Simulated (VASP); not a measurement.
Output of a VASP run:

OSZICAR:
```
       N       E                     dE             d eps       ncg     rms          rms(c)
DAV:   1     0.789616273958E+02    0.78962E+02   -0.72420E+03   384   0.119E+03
DAV:   2     0.386325803534E+00   -0.78575E+02   -0.73824E+02   460   0.205E+02
DAV:   3    -0.426780275778E+01   -0.46541E+01   -0.46101E+01   540   0.462E+01
DAV:   4    -0.443494861026E+01   -0.16715E+00   -0.16702E+00   592   0.838E+00
DAV:   5    -0.443810580167E+01   -0.31572E-02   -0.31571E-02   516   0.103E+00    0.156E+01
DAV:   6    -0.432599575094E+01    0.11211E+00   -0.22175E-01   464   0.263E+00    0.940E+00
DAV:   7    -0.433020746494E+01   -0.42117E-02   -0.24296E-01   536   0.314E+00    0.947E-01
DAV:   8    -0.432905303377E+01    0.11544E-02   -0.29246E-02   464   0.864E-01    0.275E-01
DAV:   9    -0.432936366629E+01   -0.31063E-03   -0.10732E-03   492   0.252E-01    0.812E-02
DAV:  10    -0.432955925552E+01   -0.19559E-03   -0.16832E-04   456   0.943E-02    0.187E-02
DAV:  11    -0.432958643523E+01   -0.27180E-04   -0.31368E-05   492   0.405E-02    0.244E-02
DAV:  12    -0.432958732465E+01   -0.88942E-06   -0.21194E-06   520   0.787E-03
   1 F= -.43295873E+01 E0= -.43295873E+01  d E =-.432959E+01
       N       E                     dE             d eps       ncg     rms          rms(c)
DAV:   1    -0.433041183389E+01   -0.82540E-03   -0.18594E-02   460   0.103E+00    0.211E-01
DAV:   2    -0.432986143701E+01    0.55040E-03   -0.15624E-03   516   0.321E-01    0.106E-01
DAV:   3    -0.432964551168E+01    0.21593E-03   -0.42300E-04   676   0.136E-01    0.820E-02
DAV:   4    -0.432964364290E+01    0.18688E-05   -0.53001E-05   712   0.436E-02    0.444E-02
DAV:   5    -0.432965113533E+01   -0.74924E-05   -0.41369E-05   648   0.345E-02    0.639E-03
DAV:   6    -0.432965093879E+01    0.19655E-06   -0.66232E-07   324   0.644E-03
   2 F= -.43296509E+01 E0= -.43296509E+01  d E =-.636141E-04
```

OUTCAR:
```
------------------------ aborting loop because EDIFF is reached ----------------------------------------
  FORCE on cell =-STRESS in cart. coord.  units (eV):
  Direction    XX          YY          ZZ          XY          YZ          ZX
  --------------------------------------------------------------------------------------
  Total        0.0081113      0.0081113      0.0081113     -0.0000000     -0.0000000     -0.0000000
  in kB        0.1765361      0.1765361      0.1765361     -0.0000000     -0.0000000     -0.0000000
  external PRESSURE =       0.1765361 kB  Pullay stress =       0.0000000 kB
  volume of cell :       73.62
      direct lattice vectors                 reciprocal lattice vectors
     0.000000000  3.326439920  3.326439920    -0.150310846  0.150310846  0.150310846
     3.326439920 -0.000000000  3.326439920     0.150310846 -0.150310846  0.150310846
     3.326439920  3.326439920  0.000000000     0.150310846  0.150310846 -0.150310846
 POSITION                                       TOTAL-FORCE (eV/Angst)
 -----------------------------------------------------------------------------------
      3.32644     -0.00000      3.32644         0.000000      0.000000      0.000000
      3.32644      3.32644      3.32644        -0.000000     -0.000000     -0.000000
 -----------------------------------------------------------------------------------
    total drift:                                0.000000      0.000000      0.000000
  FREE ENERGIE OF THE ION-ELECTRON SYSTEM (eV)
  ---------------------------------------------------
  free  energy   TOTEN  =        -4.3296509388 eV

  energy  without entropy=       -4.3296509388  energy(sigma->0) =       -4.32965094

 reached required accuracy - stopping structural energy minimisation
```
(Selected blocks of OUTCAR.)

### POSCAR
```
SrTe
1
    0.0000000000     3.3300000000     3.3300000000
    3.3300000000     0.0000000000     3.3300000000
    3.3300000000     3.3300000000     0.0000000000
Sr Te
1 1
Direct
  0.0000000000   0.0000000000   0.0000000000
  0.5000000000   0.5000000000   0.5000000000
```

Problem. Reconstruct the remaining input files.

Solution. This is not unique; one that fits is the input of the run itself, optB86b-vdW, plane waves, VASP's PBE PAW potentials (set 64).

KPOINTS:
```
Automatic mesh
0
Gamma
  6 6 6
```

### INCAR
```
! general
SYSTEM   = SrTe
PREC     = Accurate
ENCUT    = 520   ! plane-wave cut-off (eV)
LREAL    = .False.
LASPH    = .True.   ! aspherical one-centre terms

! electronic loop
EDIFF    = 1E-6
NELM     = 100   ! most electronic steps
ALGO     = Normal   ! blocked Davidson
LMAXMIX  = 4   ! l cut-off of mixed one-centre charges

! smearing
ISMEAR   = 0
SIGMA    = 0.05

! functional
GGA      = MK
LUSE_VDW = .True.
AGGAC    = 0.0
PARAM1   = 0.1234
PARAM2   = 1.0

! ions
IBRION   = 2
NSW      = 60
ISIF     = 3   ! ions, shape and volume
EDIFFG   = -0.01   ! ionic stop

! output
LWAVE    = .False.
LCHARG   = .False.
```

POTCAR, in this order: Sr_sv Te (PBE.64 set). Program: vasp_std.

The compound is SrTe in the rock salt structure. This run relaxes it. Symmetry was kept, so distortions that lower it aren't found.
